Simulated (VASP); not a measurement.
Write the native input for VASP 6.6.1 that does the following.

- Task: single point
- Functional: PBE
- Dispersion: D3(BJ)
- Potentials or basis: VASP PAW PBE potentials, release 64 (Ga_d, P, Cl)
- Cutoff: 520 eV
- k mesh: 6 × 6 × 1
- Occupations: gaussian, width 0.1 eV
- Spin: no spin polarisation
- Dipole correction: yes
- Further INCAR settings: ALGO = Fast; EDIFF = 1e-07; NBANDS = 24

The structure of GaPCl2 lies in POSCAR:

```
GaPCl2
1.0
    3.7395700000      0.0000000000      0.0000000000
   -1.8697850000      3.2385626192      0.0000000000
    0.0000000000      0.0000000000     32.0000000000
Ga P Cl
1 1 2
Direct
    0.3333333333      0.6666666667      0.5119270833
    0.6666666667      0.3333333333      0.4880729167
    0.3333333333      0.6666666667      0.5819270833
    0.6666666667      0.3333333333      0.4227604167
```

The cell was built by a generator and needn't be a form met in nature.

These files were run (other wordings do the same):

INCAR

```
ALGO = Fast
DIPOL = 0.5 0.5 0.501
EDIFF = 1E-7
ENCUT = 520
GGA = PE
IDIPOL = 3
ISIF = 2
ISMEAR = 0
IVDW = 12
LASPH = True
LCHARG = True
LDIPOL = True
LELF = True
LREAL = False
LVACPOTAV = True
LVHAR = True
LWAVE = False
NBANDS = 24
NELM = 80
PREC = Accurate
SIGMA = 0.1
```

KPOINTS

```
k-points
0
Gamma
  6 6 1
```

Potentials or basis: VASP PAW PBE potentials, release 64 (Ga_d, P, Cl).

Command:

```sh
$ cat potpaw_PBE.64/Ga_d/POTCAR potpaw_PBE.64/P/POTCAR potpaw_PBE.64/Cl/POTCAR > POTCAR
$ mpirun -np 1 vasp_std > vasp.out
```

It gave:

| Quantity | Value |
| --- | --- |
| Largest force | 1.589 eV/Å |
| Band gap on the k mesh | 1.48 eV, direct |
| Dispersion energy per atom | -0.188 eV |
| Ionisation potential of the upper face | 7.29 eV |

Run time: 73 s on 1 thread of Intel(R) Xeon(R) 6975P-C (Granite Rapids), with other jobs on the host, peak memory 0.45 GiB.
